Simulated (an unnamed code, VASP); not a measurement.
**PtSe2 in two plane-wave programs**

One calculation is typed for both programs; each brings its own data sets. How far apart do they land? The cell is taken from a series of runs on this material, whose earlier steps may have relaxed, scaled, displaced or heated it; both programs get it as it stands.

Main program and level: unnamed code; plane waves, with VASP 6.6.1 beside it; PBE.

**1. The starting structure**

The cell holds 3 atoms: 1 Pt and 2 Se. Its edges and angles: a = 3.708 Å, b = 3.654 Å, c = 30.460 Å, α = 90.0°, β = 90.0°, γ = 120.5°. Vacuum lies along c.

**2. VASP: zone-centre phonons, PBE**

Second derivatives magnify differences that forces hide, and they need a tight electronic threshold.

Lines of VASP's logs that name or quote its potential files are left out.

INCAR

```
SYSTEM = PtSe2
PREC = Accurate
ENCUT = 500
EDIFF = 1E-08
NELM = 120
ISMEAR = 1
SIGMA = 0.2
LREAL = .FALSE.
ALGO = Normal
GGA = PE
NBANDS = 17
LASPH = .TRUE.
LORBIT = 11
LWAVE = .FALSE.
LCHARG = .FALSE.
ISIF = 2
IBRION = 8
GGA_COMPAT = .FALSE.
NELMDL = -8
KPAR = 2
```

POSCAR

```
PtSe2
1.0
    3.7083653215      0.0000000000      0.0000000000
   -1.8541826607      3.1485672303      0.0000000000
    0.0000000000      0.0000000000     30.4600000000
Pt Se
1 2
Direct
    0.3296133982      0.6592267964      0.3282994091
    0.6685266342      0.3370532685      0.3759417254
    0.6685266342      0.3370532685      0.2806570928
```

KPOINTS

```
Automatic mesh
0
Gamma
15 15 1
0 0 0
```

PAW data sets: Pt and Se (PBE family, release 64).

On the command line:

```
> mpirun -np 2 vasp_std
```

Numbers of over 12 decimals in the logs are rounded to 6 here.

What it wrote:

```text
[banner, memory and clock lines left out]
running    2 mpi-ranks, on    1 nodes
 distrk:  each k-point on    1 cores,    2 groups
 distr:  one band on    1 cores,    1 groups

 POSCAR found type information on POSCAR PtSe
 POSCAR found :  2 types and       3 ions
 LDA part: xc-table for (Slater+PW92), standard interpolation
 POSCAR, INCAR and KPOINTS ok, starting setup
 FFT: planning ... GRIDC
 FFT: planning ... GRID_SOFT
 FFT: planning ... GRID
 WAVECAR not read
 entering main loop
       N       E                     dE             d eps       ncg     rms          rms(c)
DAV:   1     0.169227035148E+03    0.16923E+03   -0.65797E+03  2176   0.872E+02
DAV:   2     0.613964611199E+01   -0.16309E+03   -0.15482E+03  3635   0.154E+02
DAV:   3    -0.131296330419E+02   -0.19269E+02   -0.19100E+02  2701   0.673E+01
DAV:   4    -0.134820961849E+02   -0.35246E+00   -0.34980E+00  2857   0.106E+01
DAV:   5    -0.134880573293E+02   -0.59611E-02   -0.59586E-02  3028   0.134E+00
DAV:   6    -0.134881990499E+02   -0.14172E-03   -0.14172E-03  2961   0.190E-01
DAV:   7    -0.134882045888E+02   -0.55389E-05   -0.55388E-05  3220   0.311E-02
DAV:   8    -0.134882047502E+02   -0.16138E-06   -0.16112E-06  3000   0.410E-03    0.123E+01
DAV:   9    -0.131620051454E+02    0.32620E+00   -0.46599E+00  2929   0.160E+01    0.824E+00
DAV:  10    -0.130473197518E+02    0.11469E+00   -0.19301E+00  2665   0.128E+01    0.351E+00
DAV:  11    -0.129290831163E+02    0.11824E+00   -0.36049E-01  2645   0.498E+00    0.392E-01
DAV:  12    -0.129287529396E+02    0.33018E-03   -0.25393E-02  2830   0.108E+00    0.204E-01
DAV:  13    -0.129286810486E+02    0.71891E-04   -0.98389E-04  2910   0.216E-01    0.105E-01
DAV:  14    -0.129286526485E+02    0.28400E-04   -0.91255E-05  2862   0.620E-02    0.373E-02
[...]
DAV:  23    -0.129287496698E+02   -0.15619E-05   -0.35764E-08  2153   0.627E-04    0.269E-04
DAV:  24    -0.129287501337E+02   -0.46394E-06   -0.94495E-09  2266   0.328E-04    0.139E-04
DAV:  25    -0.129287504048E+02   -0.27113E-06   -0.31534E-09  2279   0.167E-04    0.356E-05
DAV:  26    -0.129287505588E+02   -0.15397E-06   -0.42246E-10  2268   0.105E-04    0.189E-05
DAV:  27    -0.129287506776E+02   -0.11884E-06   -0.21724E-10  2232   0.685E-05    0.977E-06
DAV:  28    -0.129287507053E+02   -0.27624E-07    0.75581E-10  2264   0.385E-05    0.212E-05
DAV:  29    -0.129287507192E+02   -0.13894E-07    0.75060E-10  1819   0.324E-05    0.432E-06
DAV:  30    -0.129287507209E+02   -0.17783E-08    0.85032E-10  2070   0.970E-06
   1 F= -.12928751E+02 E0= -.12928189E+02  d E =-.168618E-02
 Linear response reoptimize wavefunctions to high precision
DAV:   1    -0.129287507225E+02   -0.15161E-08    0.84994E-10  1868   0.710E-06
DAV:   2    -0.129287507225E+02   -0.26375E-10    0.85477E-10  2247   0.149E-06
 Linear response DOF=           6
 Linear response progress:
  Degree of freedom:   1/  6
       N       E                     dE             d eps       ncg     rms          rms(c)
RMM:   1    -0.257945807400E+00   -0.25795E+00   -0.27812E-01  7003   0.326E+00
RMM:   2    -0.252400087996E+00    0.55457E-02   -0.71434E-03  5961   0.486E-01    0.183E-01
RMM:   3    -0.252466228576E+00   -0.66141E-04   -0.32728E-04  5840   0.108E-01    0.112E-01
RMM:   4    -0.253103139614E+00   -0.63691E-03   -0.48470E-04  6183   0.122E-01    0.215E-02
RMM:   5    -0.253064672269E+00    0.38467E-04   -0.27596E-05  6149   0.323E-02    0.846E-03
RMM:   6    -0.253057005227E+00    0.76670E-05   -0.45712E-06  6409   0.118E-02    0.164E-03
RMM:   7    -0.253045527963E+00    0.11477E-04   -0.85482E-07  6514   0.498E-03    0.918E-04
RMM:   8    -0.253038996866E+00    0.65311E-05   -0.98501E-08  6721   0.119E-03    0.386E-04
RMM:   9    -0.253036627552E+00    0.23693E-05   -0.47616E-08  6771   0.589E-04    0.104E-04
RMM:  10    -0.253035839601E+00    0.78795E-06    0.17682E-08  6713   0.230E-04    0.212E-05
RMM:  11    -0.253036038361E+00   -0.19876E-06    0.17572E-09  7144   0.739E-05    0.196E-05
RMM:  12    -0.253036260126E+00   -0.22177E-06    0.41042E-09  6806   0.459E-05    0.411E-06
RMM:  13    -0.253036357584E+00   -0.97458E-07   -0.17599E-08  7017   0.248E-05    0.238E-06
RMM:  14    -0.253036327376E+00    0.30208E-07   -0.37974E-09  6657   0.175E-05    0.526E-07
RMM:  15    -0.253036330889E+00   -0.35129E-08   -0.44142E-09  5883   0.157E-05    0.250E-07
 first order change of Fermi-energy   0.21397E-02
 force on displaced ion       1 direction 1 :  -3.396  -0.087   0.000
 Linear response progress:
  Degree of freedom:   2/  6
       N       E                     dE             d eps       ncg     rms          rms(c)
RMM:   1    -0.257129301775E+00   -0.25713E+00   -0.27568E-01  3952   0.325E+00
RMM:   2    -0.252392606969E+00    0.47367E-02   -0.70099E-03  3372   0.482E-01    0.181E-01
RMM:   3    -0.252417415237E+00   -0.24808E-04   -0.35700E-04  3311   0.112E-01    0.110E-01
RMM:   4    -0.253017768635E+00   -0.60035E-03   -0.53107E-04  3625   0.127E-01    0.227E-02
RMM:   5    -0.252987474511E+00    0.30294E-04   -0.29937E-05  3560   0.339E-02    0.103E-02
RMM:   6    -0.252975668448E+00    0.11806E-04   -0.86217E-06  3720   0.160E-02    0.410E-03
RMM:   7    -0.252973268673E+00    0.23998E-05   -0.78125E-07  3724   0.557E-03    0.969E-04
RMM:   8    -0.252960728769E+00    0.12540E-04   -0.18964E-07  3802   0.227E-03    0.527E-04
[...]
Degree of freedom:   3/  6
       N       E                     dE             d eps       ncg     rms          rms(c)
RMM:   1    -0.290885445621E+00   -0.29089E+00   -0.25972E-01  4060   0.320E+00
RMM:   2    -0.284791735861E+00    0.60937E-02   -0.73236E-03  3446   0.540E-01    0.236E-01
RMM:   3    -0.284909061607E+00   -0.11733E-03   -0.13846E-03  3868   0.160E-01    0.149E-01
RMM:   4    -0.284659294985E+00    0.24977E-03   -0.67555E-04  3814   0.101E-01    0.106E-01
RMM:   5    -0.285002569980E+00   -0.34327E-03   -0.19942E-04  3780   0.764E-02    0.837E-03
RMM:   6    -0.285003931046E+00   -0.13611E-05   -0.54796E-06  3829   0.139E-02    0.444E-03
RMM:   7    -0.285000485123E+00    0.34459E-05   -0.23756E-06  3752   0.743E-03    0.111E-03
RMM:   8    -0.284995760039E+00    0.47251E-05   -0.15706E-07  3801   0.224E-03    0.664E-04
RMM:   9    -0.284992874529E+00    0.28855E-05   -0.12447E-07  3873   0.988E-04    0.157E-04
RMM:  10    -0.284993803367E+00   -0.92884E-06    0.10135E-07  3931   0.257E-04    0.116E-04
RMM:  11    -0.284994715413E+00   -0.91205E-06    0.32332E-07  3847   0.365E-04    0.565E-05
RMM:  12    -0.284994687020E+00    0.28393E-07    0.29315E-07  4024   0.149E-04    0.430E-05
RMM:  13    -0.284994221720E+00    0.46530E-06   -0.85772E-07  3970   0.122E-04    0.175E-05
RMM:  14    -0.284994185424E+00    0.36296E-07    0.16661E-07  4108   0.112E-04    0.122E-05
RMM:  15    -0.284994197010E+00   -0.11586E-07    0.20431E-07  4075   0.563E-05    0.492E-06
RMM:  16    -0.284994224765E+00   -0.27755E-07    0.17228E-07  4077   0.402E-05    0.322E-06
RMM:  17    -0.284994258198E+00   -0.33433E-07    0.11305E-08  3915   0.309E-05    0.230E-06
RMM:  18    -0.284994246310E+00    0.11888E-07   -0.79462E-09  3862   0.232E-05    0.112E-06
RMM:  19    -0.284994225202E+00    0.21108E-07   -0.22680E-08  3734   0.186E-05    0.100E-06
RMM:  20    -0.284994235747E+00   -0.10545E-07   -0.26000E-09  3553   0.175E-05    0.240E-07
RMM:  21    -0.284994238391E+00   -0.26440E-08   -0.28616E-09  3438   0.164E-05    0.199E-07
 first order change of Fermi-energy   0.22453E-03
 force on displaced ion       1 direction 3 :   0.000   0.000  -5.457
 Linear response progress:
  Degree of freedom:   4/  6
       N       E                     dE             d eps       ncg     rms          rms(c)
RMM:   1    -0.750238897706E-01   -0.75024E-01    0.54036E-02  9349   0.149E+00
RMM:   2    -0.741075572967E-01    0.91633E-03   -0.23218E-03  5958   0.243E-01    0.977E-02
RMM:   3    -0.740551621181E-01    0.52395E-04   -0.10929E-04  6259   0.558E-02    0.560E-02
RMM:   4    -0.740728335292E-01   -0.17671E-04   -0.36706E-05  6656   0.360E-02    0.851E-03
RMM:   5    -0.740837551561E-01   -0.10922E-04   -0.30018E-06  6907   0.864E-03    0.451E-03
RMM:   6    -0.740846129053E-01   -0.85775E-06   -0.73667E-07  6847   0.391E-03    0.127E-03
RMM:   7    -0.740843220313E-01    0.29087E-06   -0.39555E-08  6878   0.152E-03    0.415E-04
RMM:   8    -0.740839815968E-01    0.34043E-06   -0.82794E-08  6967   0.548E-04    0.112E-04
RMM:   9    -0.740840129391E-01   -0.31342E-07   -0.84502E-08  7024   0.166E-04    0.551E-05
RMM:  10    -0.740840563391E-01   -0.43400E-07   -0.45619E-08  6980   0.714E-05    0.247E-05
RMM:  11    -0.740841154392E-01   -0.59100E-07   -0.86724E-09  6852   0.526E-05    0.503E-06
RMM:  12    -0.740841216354E-01   -0.61962E-08   -0.86782E-09  7162   0.204E-05    0.257E-06
 first order change of Fermi-energy  -0.10802E-02
 force on displaced ion       2 direction 1 :  -2.440  -0.027   0.021
 Linear response progress:
  Degree of freedom:   5/  6
       N       E                     dE             d eps       ncg     rms          rms(c)
RMM:   1    -0.745800110581E-01   -0.74580E-01    0.49714E-02  5188   0.148E+00
RMM:   2    -0.736092600570E-01    0.97075E-03   -0.22765E-03  3365   0.241E-01    0.920E-02
RMM:   3    -0.735513464579E-01    0.57914E-04   -0.10417E-04  3754   0.542E-02    0.532E-02
RMM:   4    -0.735621403822E-01   -0.10794E-04   -0.56707E-05  3880   0.368E-02    0.220E-02
RMM:   5    -0.735503838167E-01    0.11757E-04   -0.18222E-05  3872   0.177E-02    0.551E-03
RMM:   6    -0.735583302961E-01   -0.79465E-05   -0.18668E-06  3854   0.551E-03    0.136E-03
RMM:   7    -0.735583028572E-01    0.27439E-07   -0.14845E-07  3921   0.180E-03    0.627E-04
RMM:   8    -0.735579424576E-01    0.36040E-06   -0.40819E-08  3867   0.733E-04    0.324E-04
RMM:   9    -0.735572984842E-01    0.64397E-06   -0.35021E-08  3886   0.424E-04    0.695E-05
RMM:  10    -0.735572976021E-01    0.88209E-09   -0.30356E-09  3964   0.108E-04    0.351E-05
 first order change of Fermi-energy  -0.41738E-01
 force on displaced ion       2 direction 2 :  -0.000  -2.390   0.196
 Linear response progress:
  Degree of freedom:   6/  6
       N       E                     dE             d eps       ncg     rms          rms(c)
RMM:   1    -0.115651015172E+00   -0.11565E+00    0.51672E-02  4850   0.144E+00
RMM:   2    -0.114817288927E+00    0.83373E-03   -0.20765E-03  3539   0.248E-01    0.214E-01
RMM:   3    -0.114611612137E+00    0.20568E-03   -0.36929E-04  3849   0.916E-02    0.120E-01
RMM:   4    -0.114643179774E+00   -0.31568E-04   -0.57316E-04  3986   0.933E-02    0.944E-02
RMM:   5    -0.114414406580E+00    0.22877E-03   -0.14029E-04  3869   0.489E-02    0.110E-02
RMM:   6    -0.114420372555E+00   -0.59660E-05   -0.60157E-06  3876   0.118E-02    0.559E-03
RMM:   7    -0.114426650817E+00   -0.62783E-05   -0.15267E-06  3807   0.753E-03    0.169E-03
RMM:   8    -0.114425755691E+00    0.89513E-06   -0.13446E-07  3854   0.142E-03    0.568E-04
RMM:   9    -0.114424782902E+00    0.97279E-06   -0.42354E-08  3908   0.661E-04    0.135E-04
RMM:  10    -0.114425133907E+00   -0.35100E-06   -0.20937E-09  3932   0.220E-04    0.666E-05
RMM:  11    -0.114425684899E+00   -0.55099E-06    0.89093E-08  3952   0.191E-04    0.367E-05
RMM:  12    -0.114426051232E+00   -0.36633E-06   -0.85362E-08  3971   0.157E-04    0.218E-05
RMM:  13    -0.114426328901E+00   -0.27767E-06   -0.27892E-07  4090   0.109E-04    0.154E-05
RMM:  14    -0.114426417909E+00   -0.89008E-07   -0.17377E-07  4085   0.673E-05    0.785E-06
RMM:  15    -0.114426451902E+00   -0.33993E-07   -0.53958E-08  4102   0.374E-05    0.564E-06
RMM:  16    -0.114426468671E+00   -0.16769E-07   -0.56441E-08  4014   0.331E-05    0.350E-06
RMM:  17    -0.114426471051E+00   -0.23802E-08   -0.23147E-08  3829   0.246E-05    0.125E-06
 first order change of Fermi-energy  -0.95458E+00
 force on displaced ion       2 direction 3 :   0.000   0.166  -6.682
 Linear response finished
```

Parts of OUTCAR (step 2):

```text
ion  position               nearest neighbor table
   1  0.330  0.659  0.328-   2 2.56   3 2.56   2 2.56   3 2.56   2 2.58   3 2.58
   2  0.669  0.337  0.376-   1 2.56   1 2.56   1 2.58
   3  0.669  0.337  0.281-   1 2.56   1 2.56   1 2.58

  LATTYP: Found a base centered orthorhombic cell.
 ALAT       =     3.7083653215
 B/A-ratio  =     1.6980890270
 C/A-ratio  =     8.2138617313

 Subroutine GETGRP returns: Found  4 space group operations
 (whereof  2 operations were pure point group operations)

The static configuration has the point symmetry C_1h.
 The point group associated with its full space group is C_2v.

 Found     64 irreducible k-points:

   k-points           NKPTS =     64   k-points in BZ     NKDIM =     64   number of bands    NBANDS=     17

   dimension x,y,z NGX =    28 NGY =   28 NGZ =  224
   dimension x,y,z NGXF=    56 NGYF=   56 NGZF=  448

   ENCUT  =  500.0 eV  36.75 Ry    6.06 a.u.   6.76  6.66 55.54*2*pi/ulx,y,z

   NELECT =      22.0000    total number of electrons

 k-points in reciprocal lattice and weights: Automatic mesh
   0.00000000  0.00000000  0.00000000       0.004
   0.06666667  0.00000000  0.00000000       0.018
   0.13333333  0.00000000  0.00000000       0.018
   0.20000000  0.00000000  0.00000000       0.018
   0.26666667  0.00000000  0.00000000       0.018
   0.33333333  0.00000000  0.00000000       0.018
   0.40000000  0.00000000  0.00000000       0.018
   0.46666667  0.00000000  0.00000000       0.018
   0.00000000  0.06666667  0.00000000       0.009
[...]
0.00000000  0.46666667  0.00000000       0.009
   0.06666667  0.46666667  0.00000000       0.009

 average (electrostatic) potential at core
       1 -77.3359       2 -62.1345       3 -62.1345

  Total       -0.5155403     -0.2439968     -0.0134080     -0.0000000      0.0000000      0.0000000
  in kB       -2.3224577     -1.0991814     -0.0604016     -0.0000000      0.0000000      0.0000000
  external PRESSURE =      -1.1606802 kB  Pullay stress =       0.0000000 kB

  energy-cutoff  :      500.00
  volume of cell :      355.65
      direct lattice vectors                 reciprocal lattice vectors
     3.708365322  0.000000000  0.000000000     0.269660595  0.158802390  0.000000000
    -1.854182661  3.148567230  0.000000000     0.000000000  0.317604779  0.000000000
     0.000000000  0.000000000 30.460000000     0.000000000  0.000000000  0.032829941

 POSITION                                       TOTAL-FORCE (eV/Angst)
 -----------------------------------------------------------------------------------
      0.00000      2.07562     10.00000         0.000000      0.002130      0.000000
      1.85418      1.06123     11.45118        -0.000000     -0.001065     -0.000004
      1.85418      1.06123      8.54882        -0.000000     -0.001065      0.000004
 -----------------------------------------------------------------------------------
    total drift:                                0.000000     -0.000018     -0.000003

 Eigenvectors and eigenvalues of the dynamical matrix
 ----------------------------------------------------

   1 f  =    5.735988 THz    36.040274 2PiTHz  191.331957 cm-1    23.722129 meV
             X         Y         Z           dx          dy          dz
      0.000000  2.075620 10.000000     0.000000    0.010290    0.000000
      1.854183  1.061235 11.451185    -0.000000   -0.008012   -0.707024
      1.854183  1.061235  8.548815    -0.000000   -0.008012    0.707024

   2 f  =    3.978072 THz    24.994961 2PiTHz  132.694184 cm-1    16.451975 meV
             X         Y         Z           dx          dy          dz
      0.000000  2.075620 10.000000     0.000000   -0.000000    0.643244
      1.854183  1.061235 11.451185     0.000000    0.192209   -0.506136
      1.854183  1.061235  8.548815    -0.000000   -0.192209   -0.506136

   3 f  =    3.163437 THz    19.876460 2PiTHz  105.520895 cm-1    13.082918 meV
             X         Y         Z           dx          dy          dz
      0.000000  2.075620 10.000000     0.000000    0.668982   -0.000000
      1.854183  1.061235 11.451185    -0.000000   -0.525466    0.010822
      1.854183  1.061235  8.548815    -0.000000   -0.525466   -0.010822

   4 f  =    3.136861 THz    19.709479 2PiTHz  104.634420 cm-1    12.973009 meV
             X         Y         Z           dx          dy          dz
      0.000000  2.075620 10.000000    -0.000000    0.000000    0.000000
      1.854183  1.061235 11.451185    -0.707107   -0.000000   -0.000000
      1.854183  1.061235  8.548815     0.707107    0.000000   -0.000000

   5 f  =    3.085611 THz    19.387468 2PiTHz  102.924916 cm-1    12.761057 meV
             X         Y         Z           dx          dy          dz
      0.000000  2.075620 10.000000    -0.668506    0.000000   -0.000000
      1.854183  1.061235 11.451185     0.525880   -0.000000    0.000000
      1.854183  1.061235  8.548815     0.525880   -0.000000   -0.000000

   6 f  =    2.956794 THz    18.578086 2PiTHz   98.628041 cm-1    12.228313 meV
             X         Y         Z           dx          dy          dz
      0.000000  2.075620 10.000000     0.000000   -0.000000   -0.181616
      1.854183  1.061235 11.451185    -0.000000    0.680482    0.143011
      1.854183  1.061235  8.548815     0.000000   -0.680482    0.143011

   7 f/i=    0.000968 THz     0.006079 2PiTHz    0.032274 cm-1     0.004001 meV
             X         Y         Z           dx          dy          dz
      0.000000  2.075620 10.000000     0.000000    0.743208   -0.000000
      1.854183  1.061235 11.451185     0.000000    0.473098    0.000047
      1.854183  1.061235  8.548815     0.000000    0.473098   -0.000047

   8 f/i=    0.001445 THz     0.009081 2PiTHz    0.048210 cm-1     0.005977 meV
             X         Y         Z           dx          dy          dz
      0.000000  2.075620 10.000000     0.743707   -0.000000   -0.000000
      1.854183  1.061235 11.451185     0.472705   -0.000000   -0.000000
      1.854183  1.061235  8.548815     0.472705   -0.000000   -0.000000

   9 f/i=    0.002402 THz     0.015095 2PiTHz    0.080137 cm-1     0.009936 meV
             X         Y         Z           dx          dy          dz
      0.000000  2.075620 10.000000     0.000000    0.000000    0.743809
      1.854183  1.061235 11.451185     0.000000   -0.000069    0.472624
      1.854183  1.061235  8.548815     0.000000    0.000069    0.472624

 ELASTIC MODULI CONTR FROM IONIC RELAXATION (kBar)
 Direction    XX          YY          ZZ          XY          YZ          ZX
 --------------------------------------------------------------------------------
 XX        -168.1196    -78.1842   -157.9588     -0.0000     -0.0000      0.0000
 YY         -78.1842   -140.5828   -148.1646     -0.0000     -0.0000      0.0000
 ZZ        -157.9588   -148.1646   -201.9602     -0.0000     -0.0000      0.0000
 XY          -0.0000     -0.0000     -0.0000    -54.4078     -0.0000      0.0000
 YZ          -0.0000      0.0000     -0.0000     -0.0000    -53.3599     -0.0000
 ZX           0.0000      0.0000      0.0000      0.0000     -0.0000    -56.9406
 --------------------------------------------------------------------------------
```

[end of part 1 of 2]

[Lines on the potential files, build, host, timing and source positions are cut from VASP's logs without a mark.]

[Logs are printed without paths, hosts, clocks, repeated set-up lines and the standing remarks that a program may print on its own settings, such as how far it seeks lower states.]

[Hosts, paths, dates, database ids (printed as entryN), source tags and the programs' standing remarks are cut or masked in the printed files.]

[VASP runs that did not converge can be left out without a line of their own.]
